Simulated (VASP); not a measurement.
# CoGe2 (Fd-3m) in VASP: single point with r2SCAN

Aim: the single point of CoGe2 with r2SCAN.

Everything below comes from runs of VASP 6.6.1. Logs are shortened: lines on timing, memory, paths and dates and some standing lists are left out, and cuts for length are marked.

### 1 The cell of the first run

It takes space group Fd-3m (No. 227, cubic). Conventional cell: a = 7.364 Å, b = 7.364 Å, c = 7.364 Å, α = 90.00°, β = 90.00°, γ = 90.00°. Within 4.0 Å of Co (site symmetry -43m) lie 12 Ge at 3.05 Å and 4 Co at 3.19 Å. Within 3.4 Å of Ge (site symmetry -3m) lie 6 Ge at 2.60 Å and 6 Co at 3.05 Å.

### 2 Single point, r2SCAN, collinear spin, ferromagnetic start

POSCAR

```
CoGe2
1.0
    0.0000000000      3.6821475104      3.6821475104
    3.6821475104      0.0000000000      3.6821475104
    3.6821475104      3.6821475104      0.0000000000
Co Ge
2 4
Direct
    0.0000000000      0.0000000000      0.0000000000
    0.2500000000      0.2500000000      0.2500000000
    0.6250000000      0.6250000000      0.6250000000
    0.1250000000      0.6250000000      0.6250000000
    0.6250000000      0.6250000000      0.1250000000
    0.6250000000      0.1250000000      0.6250000000
```

INCAR.step1

```
PREC = Accurate
ENCUT = 520
ISMEAR = 0
SIGMA = 0.1
LREAL = False
LASPH = True
NELM = 150
ISPIN = 2
MAGMOM = 1.89 1.89 0 0 0 0
LMAXMIX = 4
NBANDS = 50
GGA = PE
ALGO = Normal
EDIFF = 1E-4
LWAVE = True
LCHARG = False
```

INCAR.step2

```
PREC = Accurate
ENCUT = 520
EDIFF = 1E-6
ISMEAR = 0
SIGMA = 0.1
LREAL = False
LASPH = True
NELM = 150
ALGO = Normal
ISIF = 2
LWAVE = False
LCHARG = True
ISPIN = 2
MAGMOM = 1.89 1.89 0 0 0 0
LORBIT = 11
LMAXMIX = 4
METAGGA = R2SCAN
LMIXTAU = True
LELF = True
LVHAR = True
NBANDS = 50
ISTART = 1
```

KPOINTS

```
regular mesh
0
Gamma
  4 4 4
```

Potentials or basis: VASP PAW PBE potentials, release 64 (Co, Ge_d).

The run is started by

```
> cat potpaw_PBE.64/Co/POTCAR potpaw_PBE.64/Ge_d/POTCAR > POTCAR
> cp INCAR.step1 INCAR
> mpirun -np 1 vasp_std > vasp.out
> cp INCAR.step2 INCAR
> mpirun -np 1 vasp_std > vasp.out
```

OUTCAR:

```text
PREC = Accurate
   ENCUT = 520
   EDIFF = 1E-6
   ISMEAR = 0
   LREAL = False
   LASPH = True
   NELM = 150
   ISIF = 2
   ISPIN = 2
   LORBIT = 11
   METAGGA = R2SCAN
   ISTART = 1

 ion  position               nearest neighbor table
   1  0.000  0.000  0.000-
   2  0.250  0.250  0.250-
   3  0.625  0.625  0.625-   4 2.60   5 2.60   6 2.60   5 2.60   6 2.60   4 2.60
   4  0.125  0.625  0.625-   3 2.60   5 2.60   6 2.60   3 2.60   5 2.60   6 2.60
   5  0.625  0.625  0.125-   3 2.60   3 2.60   4 2.60   6 2.60   6 2.60   4 2.60
   6  0.625  0.125  0.625-   3 2.60   5 2.60   3 2.60   4 2.60   5 2.60   4 2.60

  LATTYP: Found a face centered cubic cell.
 ALAT       =     7.3642950208

  Lattice vectors:

 A1 = (   0.0000000000,   3.6821475104,   3.6821475104)
 A2 = (   3.6821475104,   0.0000000000,   3.6821475104)
 A3 = (   3.6821475104,   3.6821475104,   0.0000000000)

Analysis of symmetry for initial positions (statically):
=====================================================================
 Subroutine PRICEL returns:
 Original cell was already a primitive cell.

 Routine SETGRP: Setting up the symmetry group for a
 face centered cubic supercell.

 Subroutine GETGRP returns: Found 48 space group operations
 (whereof 24 operations were pure point group operations)
 out of a pool of 48 trial point group operations.

The static configuration has the point symmetry T_d .
 The point group associated with its full space group is O_h .

Analysis of symmetry for dynamics (positions and initial velocities):
=====================================================================
 Subroutine PRICEL returns:
 Original cell was already a primitive cell.

 Routine SETGRP: Setting up the symmetry group for a
 face centered cubic supercell.

 Subroutine GETGRP returns: Found 48 space group operations
 (whereof 24 operations were pure point group operations)
 out of a pool of 48 trial point group operations.

The dynamic configuration has the point symmetry T_d .
 The point group associated with its full space group is O_h .

Analysis of structural, dynamic, and magnetic symmetry:
=====================================================================
 Subroutine PRICEL returns:
 Original cell was already a primitive cell.

 Routine SETGRP: Setting up the symmetry group for a
 face centered cubic supercell.

 Subroutine GETGRP returns: Found 48 space group operations
 (whereof 24 operations were pure point group operations)
 out of a pool of 48 trial point group operations.

The overall configuration has the point symmetry T_d .
 The point group associated with its full space group is O_h .

 Subroutine INISYM returns: Found 48 space group operations
 (whereof 24 operations are pure point group operations),
 and found     1 'primitive' translations

----------------------------------------------------------------------------------------

                                     Primitive cell

  volume of cell :      99.8467

  direct lattice vectors                    reciprocal lattice vectors
     0.000000000  3.682147510  3.682147510    -0.135790323  0.135790323  0.135790323
     3.682147510  0.000000000  3.682147510     0.135790323 -0.135790323  0.135790323
     3.682147510  3.682147510  0.000000000     0.135790323  0.135790323 -0.135790323

  length of vectors
     5.207342948  5.207342948  5.207342948     0.235195739  0.235195739  0.235195739

  position of ions in fractional coordinates (direct lattice)
     0.000000000  0.000000000  0.000000000
     0.250000000  0.250000000  0.250000000
     0.625000000  0.625000000  0.625000000
     0.125000000  0.625000000  0.625000000
     0.625000000  0.625000000  0.125000000
     0.625000000  0.125000000  0.625000000

  ion indices of the primitive-cell ions
   primitive index   ion index
                 1           1
                 2           2
                 3           3
                 4           4
                 5           5
                 6           6

----------------------------------------------------------------------------------------

 KPOINTS: regular mesh

Automatic generation of k-mesh.
 Grid dimensions read from file:
 generate k-points for:    4    4    4

 Generating k-lattice:

  Cartesian coordinates                     Fractional coordinates (reciprocal lattice)
    -0.033947581  0.033947581  0.033947581     0.250000000  0.000000000  0.000000000
     0.033947581 -0.033947581  0.033947581     0.000000000  0.250000000  0.000000000
     0.033947581  0.033947581 -0.033947581     0.000000000  0.000000000  0.250000000

  Length of vectors
     0.058798935  0.058798935  0.058798935

  Shift w.r.t. Gamma in fractional coordinates (k-lattice)
     0.000000000  0.000000000  0.000000000

 Subroutine IBZKPT returns following result:
 ===========================================

 Found      8 irreducible k-points:

 Following reciprocal coordinates:
            Coordinates               Weight
  0.000000  0.000000  0.000000      1.000000
  0.250000  0.000000  0.000000      8.000000
  0.500000  0.000000  0.000000      4.000000
  0.250000  0.250000  0.000000      6.000000
  0.500000  0.250000  0.000000     24.000000
 -0.250000  0.250000  0.000000     12.000000
  0.500000  0.500000  0.000000      3.000000
 -0.250000  0.500000  0.250000      6.000000
   k-points           NKPTS =      8   k-points in BZ     NKDIM =      8   number of bands    NBANDS=     50
   number of dos      NEDOS =    301   number of ions     NIONS =      6
   total plane-waves  NPLWV =  64000
   dimension x,y,z NGX =    40 NGY =   40 NGZ =   40
   dimension x,y,z NGXF=    80 NGYF=   80 NGZF=   80
   ions per type =               2   4
   NGX,Y,Z   is equivalent  to a cutoff of  12.77, 12.77, 12.77 a.u.
   NGXF,Y,Z  is equivalent  to a cutoff of  25.54, 25.54, 25.54 a.u.
 SYSTEM =  unknown system
   PREC   = accura    normal or accurate (medium, high low for compatibility)
   ISTART =      1    job   : 0-new  1-cont  2-samecut
   ICHARG =      0    charge: 1-file 2-atom 10-const
   ISPIN  =      2    spin polarized calculation?
   LNONCOLLINEAR =      F non collinear calculations
   LSORBIT =      F    spin-orbit coupling
   LASPH  =      T    aspherical Exc in radial PAW
   ENCUT  =  520.0 eV  38.22 Ry    6.18 a.u.   9.68  9.68  9.68*2*pi/ulx,y,z
   NELM   =    150;   NELMIN=  2; NELMDL=  0     # of ELM steps
   EDIFF  = 0.1E-05   stopping-criterion for ELM
   LREAL  =      F    real-space projection
   EDIFFG = 0.1E-04   stopping-criterion for IOM
   NSW    =      0    number of steps for IOM
   IBRION =     -1    ionic relax: 0-MD 1-quasi-New 2-CG
   NFREE  =      0    steps in history (QN), initial steepest desc. (CG)
   ISIF   =      2    stress and relaxation
   ISYM   =      2    0-nonsym 1-usesym 2-fastsym
   POTIM  = 0.5000    time-step for ionic-motion
   TEBEG  =    0.0;   TEEND  =   0.0 temperature during run
   PSTRESS=    0.0 pullay stress
   NELECT =      74.0000    total number of electrons
   NUPDOWN=      -1.0000    fix difference up-down
   EMIN   =  10.00;   EMAX   =-10.00  energy-range for DOS
   EFERMI =   0.00;   METHOD = LEGACY
   ISMEAR =     0;   SIGMA  =   0.10  broadening in eV -4-tet -1-fermi 0-gaus
   EFERMI_NEDOS =   21; number of points for ismear=-14 and -15
   IALGO  =     38    algorithm
   IMIX   =      4    mixing-type and parameters
     AMIX     =   0.40;   BMIX     =  1.00
     AMIX_MAG =   1.60;   BMIX_MAG =  1.00
  volume/ion in A,a.u.               =      16.64       112.30
  Fermi-wavevector in a.u.,A,eV,Ry     =   1.481520  2.799667 29.863453  2.194902
  Thomas-Fermi vector in A             =   2.595420
   LORBIT       =     11    0 simple, 1 ext, 2 COOP (PROOUT), +10 PAW based schemes
   METAGGA = R2SCAN    functional components
   LHFCALC =     F    Hartree Fock is set to
   AEXX    =    0.0000 exact exchange contribution
   IVDW    =     0    specifies the selected vdW correction
   LEPSILON=     F    determine dielectric tensor
   LRPA    =     F    only Hartree local field effects (RPA)
 spin polarized calculation
 Gauss-broadening in eV      SIGMA  =   0.10
  energy-cutoff  :      520.00
  volume of cell :       99.85
 maximum number of plane-waves:      2733
 NGX is ok and might be reduce to    40
   NGX = 19   NGY = 19   NGZ = 19

 number of electron      73.9999943 magnetization       3.1101153

 Free energy of the ion-electron system (eV)
  ---------------------------------------------------
  ext. energy  EPLUGINS =         0.00000000
  ---------------------------------------------------
  free energy    TOTEN  =       -76.05044331 eV

  energy without entropy =      -76.02693996  energy(sigma->0) =      -76.03869163

 E-fermi :   7.7451     XC(G=0): -12.7026

 val. band max:        7.7001191434   @ k =   0.2500   0.0000   0.0000
 cond. band min:       7.7484431493   @ k =  -0.2500   0.2500   0.0000
 fundamental gap:      0.0483240059
 Fermi energy:         7.7450773566

 spin component 1

 k-point     1 :       0.0000    0.0000    0.0000
  band No.  band energies     occupation
      1     -18.5608      1.00000
      2     -18.4374      1.00000
      3     -18.4374      1.00000
      4     -18.4374      1.00000
      5     -18.4207      1.00000
      6     -18.4207      1.00000
[... 41 lines left out ...]
     48      15.6767      0.00000
     49      16.3710      0.00000

 k-point     2 :       0.2500    0.0000    0.0000
  band No.  band energies     occupation
      1     -18.5260      1.00000
      2     -18.4251      1.00000
      3     -18.4251      1.00000
      4     -18.4233      1.00000
      5     -18.3808      1.00000
      6     -18.3808      1.00000
[... 304 lines left out ...]
 k-point     8 :      -0.2500    0.5000    0.2500
  band No.  band energies     occupation
      1     -18.4026      1.00000
      2     -18.4026      1.00000
      3     -18.3978      1.00000
      4     -18.3978      1.00000
      5     -18.3016      1.00000
      6     -18.3016      1.00000
[... 41 lines left out ...]
     48      13.4547      0.00000
     49      14.1351      0.00000
 Fermi energy:         7.7450773566

 spin component 2

 k-point     1 :       0.0000    0.0000    0.0000
  band No.  band energies     occupation
      1     -18.5723      1.00000
      2     -18.4538      1.00000
      3     -18.4538      1.00000
      4     -18.4538      1.00000
      5     -18.4345      1.00000
      6     -18.4345      1.00000
[... 41 lines left out ...]
     48      15.5297      0.00000
     49      16.3857      0.00000

 k-point     2 :       0.2500    0.0000    0.0000
  band No.  band energies     occupation
      1     -18.5377      1.00000
      2     -18.4402      1.00000
      3     -18.4402      1.00000
      4     -18.4396      1.00000
      5     -18.3958      1.00000
      6     -18.3958      1.00000
[... 304 lines left out ...]
 k-point     8 :      -0.2500    0.5000    0.2500
  band No.  band energies     occupation
      1     -18.4152      1.00000
      2     -18.4152      1.00000
      3     -18.4129      1.00000
      4     -18.4129      1.00000
      5     -18.3158      1.00000
      6     -18.3158      1.00000
[... 41 lines left out ...]
     48      13.4429      0.00000
     49      14.1239      0.00000
 [bands above 49 left out]

------------------------ aborting loop because EDIFF is reached ----------------------------------------

  FORCE on cell =-STRESS in cart. coord.  units (eV):
  Direction    XX          YY          ZZ          XY          YZ          ZX
  --------------------------------------------------------------------------------------
  -------------------------------------------------------------------------------------
  Total       -0.0403745     -0.0403745     -0.0403745      0.0000000      0.0000000      0.0000000
  in kB       -0.6478639     -0.6478639     -0.6478639      0.0000000      0.0000000      0.0000000
  external PRESSURE =      -0.6478639 kB  Pullay stress =       0.0000000 kB

 VOLUME and BASIS-vectors are now :
 -----------------------------------------------------------------------------
  energy-cutoff  :      520.00
  volume of cell :       99.85
      direct lattice vectors                 reciprocal lattice vectors
     0.000000000  3.682147510  3.682147510    -0.135790323  0.135790323  0.135790323
     3.682147510  0.000000000  3.682147510     0.135790323 -0.135790323  0.135790323
     3.682147510  3.682147510  0.000000000     0.135790323  0.135790323 -0.135790323

 POSITION                                       TOTAL-FORCE (eV/Angst)
 -----------------------------------------------------------------------------------
      0.00000      0.00000      0.00000        -0.000000     -0.000000     -0.000000
      1.84107      1.84107      1.84107         0.000000      0.000000      0.000000
      4.60268      4.60268      4.60268        -0.000000      0.000000      0.000000
      4.60268      2.76161      2.76161        -0.000000      0.000000      0.000000
      2.76161      2.76161      4.60268        -0.000000      0.000000      0.000000
      2.76161      4.60268      2.76161        -0.000000      0.000000      0.000000
 -----------------------------------------------------------------------------------
    total drift:                                0.000000      0.000000      0.000000

  FREE ENERGIE OF THE ION-ELECTRON SYSTEM (eV)
  ---------------------------------------------------
  free  energy   TOTEN  =       -76.0504433125 eV

  energy  without entropy=      -76.0269399563  energy(sigma->0) =      -76.03869163

 total charge

# of ion       s       p       d       tot
------------------------------------------
    1        0.301   0.202   7.261   7.764
    2        0.301   0.202   7.261   7.764
    3        1.200   1.079  10.080  12.359
    4        1.200   1.079  10.080  12.359
    5        1.200   1.079  10.080  12.359
    6        1.200   1.079  10.080  12.359
--------------------------------------------------
tot          5.403   4.718  54.844  64.964

 magnetization (x)

# of ion       s       p       d       tot
------------------------------------------
    1       -0.005  -0.011   1.879   1.863
    2       -0.005  -0.011   1.879   1.863
    3       -0.007  -0.033  -0.013  -0.053
    4       -0.007  -0.033  -0.013  -0.053
    5       -0.007  -0.033  -0.013  -0.053
    6       -0.007  -0.033  -0.013  -0.053
--------------------------------------------------
tot         -0.039  -0.153   3.704   3.512
```

It took 4.2 min on 1 thread of Oxide Virtual Turin-like, shared host; peak memory 0.3 GiB.

Results:

```yaml
Free_energy: -76.0504 eV
Pressure: -0.1 GPa
Net_moment: 3.11 μB per cell
Site_moments: Co +1.86; Ge -0.05 μB
Valence_electrons_inside_the_program's_atomic_spheres: Co 7.76; Ge 12.36
```

Levels at points of the mesh, in eV from the Fermi level:
Spin up:
```csv
k point,band 36,band 37,band 38,band 39,band 40,band 41
"(0.00, 0.00, 0.00)",-2.11,-2.11,-2.11,-1.71,0.03,0.03
"(0.50, 0.00, 0.00)",-1.99,-1.99,-0.15,0.62,0.86,1.07
"(0.50, 0.50, 0.00)",-2.38,0.83,0.83,0.95,0.95,1.27
```
Spin down:
```
           k point  band 33  band 34  band 35  band 36  band 37  band 38
(0.00, 0.00, 0.00)    -0.87    -0.10    -0.10    -0.10     0.82     0.82
(0.50, 0.00, 0.00)    -0.66    -0.66    -0.22    -0.22     0.22     0.40
(0.50, 0.50, 0.00)    -0.51    -0.51     0.13     0.13     1.10     1.10
```

Caveat: the k points lie up to 0.37 Å⁻¹ apart; the PAW data sets were made with another functional, which shifts forces and pressure a little.
